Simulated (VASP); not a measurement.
# AlRh (Pm-3m) in VASP: single point with PBEsol

Aim: the single point of AlRh with PBEsol.

Everything below comes from runs of VASP 6.6.1. Logs are shortened: lines on timing, memory, paths and dates and some standing lists are left out, and cuts for length are marked.

### 1 The cell of the first run

The structure is cubic, space group Pm-3m (No. 221). Conventional cell: a = 2.972 Å, b = 2.972 Å, c = 2.972 Å, α = 90.00°, β = 90.00°, γ = 90.00°. Rh (site symmetry m-3m) has 8 Al at 2.57 Å and 6 Rh at 2.97 Å within 3.4 Å. Al (site symmetry m-3m) has 8 Rh at 2.57 Å and 6 Al at 2.97 Å within 3.4 Å.

### 2 Single point, PBEsol

INCAR

```
PREC = Accurate
ENCUT = 500
EDIFF = 1E-6
ISMEAR = 0
SIGMA = 0.1
LREAL = False
LASPH = True
NELM = 120
ALGO = Normal
ISIF = 2
LWAVE = False
LCHARG = False
GGA = PS
NBANDS = 16
GGA_COMPAT = False
```

KPOINTS

```
Automatic mesh
0
Gamma
  14 14 14
```

POSCAR

```
AlRh
1.0
    2.9715524414      0.0000000000      0.0000000000
    0.0000000000      2.9715524414      0.0000000000
    0.0000000000      0.0000000000      2.9715524414
Rh Al
1 1
Direct
    0.0000000000      0.0000000000      0.0000000000
    0.5000000000      0.5000000000      0.5000000000
```

Potentials or basis: VASP PAW PBE potentials, release 64 (Rh_pv, Al).

The run is started by

```bash
> cat potpaw_PBE.64/Rh_pv/POTCAR potpaw_PBE.64/Al/POTCAR > POTCAR
> mpirun -np 1 vasp_std > vasp.out
```

OUTCAR:

```text
PREC = Accurate
   ENCUT = 500
   EDIFF = 1E-6
   ISMEAR = 0
   LREAL = False
   LASPH = True
   NELM = 120
   ISIF = 2
   GGA = PS

 ion  position               nearest neighbor table
   1  0.000  0.000  0.000-   2 2.57   2 2.57   2 2.57   2 2.57   2 2.57   2 2.57   2 2.57   2 2.57

   2  0.500  0.500  0.500-   1 2.57   1 2.57   1 2.57   1 2.57   1 2.57   1 2.57   1 2.57   1 2.57

  LATTYP: Found a simple cubic cell.
 ALAT       =     2.9715524414

  Lattice vectors:

 A1 = (   2.9715524414,   0.0000000000,   0.0000000000)
 A2 = (   0.0000000000,   2.9715524414,   0.0000000000)
 A3 = (   0.0000000000,   0.0000000000,   2.9715524414)

Analysis of symmetry for initial positions (statically):
=====================================================================
 Subroutine PRICEL returns:
 Original cell was already a primitive cell.

 Routine SETGRP: Setting up the symmetry group for a
 simple cubic supercell.

 Subroutine GETGRP returns: Found 48 space group operations
 (whereof 48 operations were pure point group operations)
 out of a pool of 48 trial point group operations.

The static configuration has the point symmetry O_h .

Analysis of symmetry for dynamics (positions and initial velocities):
=====================================================================
 Subroutine PRICEL returns:
 Original cell was already a primitive cell.

 Routine SETGRP: Setting up the symmetry group for a
 simple cubic supercell.

 Subroutine GETGRP returns: Found 48 space group operations
 (whereof 48 operations were pure point group operations)
 out of a pool of 48 trial point group operations.

The dynamic configuration has the point symmetry O_h .

 Subroutine INISYM returns: Found 48 space group operations
 (whereof 48 operations are pure point group operations),
 and found     1 'primitive' translations

----------------------------------------------------------------------------------------

                                     Primitive cell

  volume of cell :      26.2392

  direct lattice vectors                    reciprocal lattice vectors
     2.971552441  0.000000000  0.000000000     0.336524433  0.000000000  0.000000000
     0.000000000  2.971552441  0.000000000     0.000000000  0.336524433  0.000000000
     0.000000000  0.000000000  2.971552441     0.000000000  0.000000000  0.336524433

  length of vectors
     2.971552441  2.971552441  2.971552441     0.336524433  0.336524433  0.336524433

[... 79 lines left out ...]
   NELM   =    120;   NELMIN=  2; NELMDL= -5     # of ELM steps
   EDIFF  = 0.1E-05   stopping-criterion for ELM
   LREAL  =      F    real-space projection
   EDIFFG = 0.1E-04   stopping-criterion for IOM
   NSW    =      0    number of steps for IOM
   IBRION =     -1    ionic relax: 0-MD 1-quasi-New 2-CG
   NFREE  =      0    steps in history (QN), initial steepest desc. (CG)
   ISIF   =      2    stress and relaxation
   ISYM   =      2    0-nonsym 1-usesym 2-fastsym
   POTIM  = 0.5000    time-step for ionic-motion
   TEBEG  =    0.0;   TEEND  =   0.0 temperature during run
   PSTRESS=    0.0 pullay stress
   NELECT =      18.0000    total number of electrons
   NUPDOWN=      -1.0000    fix difference up-down
   EMIN   =  10.00;   EMAX   =-10.00  energy-range for DOS
   EFERMI =   0.00;   METHOD = LEGACY
   ISMEAR =     0;   SIGMA  =   0.10  broadening in eV -4-tet -1-fermi 0-gaus
   EFERMI_NEDOS =   21; number of points for ismear=-14 and -15
   IALGO  =     38    algorithm
   IMIX   =      4    mixing-type and parameters
     AMIX     =   0.40;   BMIX     =  1.00
     AMIX_MAG =   1.60;   BMIX_MAG =  1.00
  volume/ion in A,a.u.               =      13.12        88.54
  Fermi-wavevector in a.u.,A,eV,Ry     =   1.443828  2.728440 28.363258  2.084641
  Thomas-Fermi vector in A             =   2.562192
   LORBIT       =      0    0 simple, 1 ext, 2 COOP (PROOUT), +10 PAW based schemes
   GGA     = PS    functional components
   LHFCALC =     F    Hartree Fock is set to
   AEXX    =    0.0000 exact exchange contribution
   IVDW    =     0    specifies the selected vdW correction
   LEPSILON=     F    determine dielectric tensor
   LRPA    =     F    only Hartree local field effects (RPA)
 non-spin polarized calculation
 Gauss-broadening in eV      SIGMA  =   0.10
  energy-cutoff  :      500.00
  volume of cell :       26.24
 maximum number of plane-waves:       691
 NGX is ok and might be reduce to    24
   NGX = 11   NGY = 11   NGZ = 11

 number of electron      17.9999998 magnetization

 Free energy of the ion-electron system (eV)
  ---------------------------------------------------
  ext. energy  EPLUGINS =         0.00000000
  ---------------------------------------------------
  free energy    TOTEN  =       -14.41206352 eV

  energy without entropy =      -14.41074078  energy(sigma->0) =      -14.41140215

 E-fermi :  11.6559     XC(G=0): -12.7974

 val. band max:       11.6084218895   @ k =   0.5000   0.3571   0.0714
 cond. band min:      11.7428116570   @ k =   0.5000   0.2857   0.0000
 fundamental gap:      0.1343897675
 Fermi energy:        11.6558674632

 k-point     1 :       0.0000    0.0000    0.0000
  band No.  band energies     occupation
      1     -35.0599      2.00000
      2     -35.0599      2.00000
      3     -35.0599      2.00000
      4       0.7368      2.00000
      5       6.6100      2.00000
      6       6.6100      2.00000
[... 433 lines left out ...]
      3     -35.0445      2.00000
      4       3.5948      2.00000
      5       6.3698      2.00000
      6       7.5800      2.00000
[... 8 lines left out ...]
     15      25.0475      0.00000
     16      27.0133      0.00000

 [... further k-points ...]

------------------------ aborting loop because EDIFF is reached ----------------------------------------

  FORCE on cell =-STRESS in cart. coord.  units (eV):
  Direction    XX          YY          ZZ          XY          YZ          ZX
  --------------------------------------------------------------------------------------
  -------------------------------------------------------------------------------------
  Total        0.0255406      0.0255406      0.0255406      0.0000000      0.0000000      0.0000000
  in kB        1.5595240      1.5595240      1.5595240      0.0000000      0.0000000      0.0000000
  external PRESSURE =       1.5595240 kB  Pullay stress =       0.0000000 kB

 VOLUME and BASIS-vectors are now :
 -----------------------------------------------------------------------------
  energy-cutoff  :      500.00
  volume of cell :       26.24
      direct lattice vectors                 reciprocal lattice vectors
     2.971552441  0.000000000  0.000000000     0.336524433  0.000000000  0.000000000
     0.000000000  2.971552441  0.000000000     0.000000000  0.336524433  0.000000000
     0.000000000  0.000000000  2.971552441     0.000000000  0.000000000  0.336524433

 POSITION                                       TOTAL-FORCE (eV/Angst)
 -----------------------------------------------------------------------------------
      0.00000      0.00000      0.00000         0.000000      0.000000      0.000000
      1.48578      1.48578      1.48578         0.000000      0.000000      0.000000
 -----------------------------------------------------------------------------------
    total drift:                                0.000000      0.000000      0.000000

  FREE ENERGIE OF THE ION-ELECTRON SYSTEM (eV)
  ---------------------------------------------------
  free  energy   TOTEN  =       -14.4120635201 eV

  energy  without entropy=      -14.4107407822  energy(sigma->0) =      -14.41140215
```

stdout:

```text
POSCAR found type information on POSCAR RhAl
 POSCAR found :  2 types and       2 ions
 scaLAPACK will be used
 -----------------------------------------------------------------------------
|                                                                             |
|                                                                             |
|     You enforced a specific xc type in the INCAR file but a different       |
|     I HOPE YOU KNOW WHAT YOU ARE DOING!                                     |
|                                                                             |
 -----------------------------------------------------------------------------

 LDA part: xc-table for (Slater+PW92), standard interpolation
 POSCAR, INCAR and KPOINTS ok, starting setup
 FFT: planning ... GRIDC
 FFT: planning ... GRID_SOFT
 FFT: planning ... GRID
 WAVECAR not read
 entering main loop
```

Wall time 32 s (1 thread of AMD EPYC 7R43 (Zen 3), shared host); peak memory 0.14 GiB.

Results:

- Free energy: -14.4121 eV
- Pressure: 0.2 GPa
- Band gap on the k mesh: zero (bands 9 and 10 overlap by 2.55 eV)

Caveat: the PAW data sets were made with another functional, which shifts forces and pressure a little.
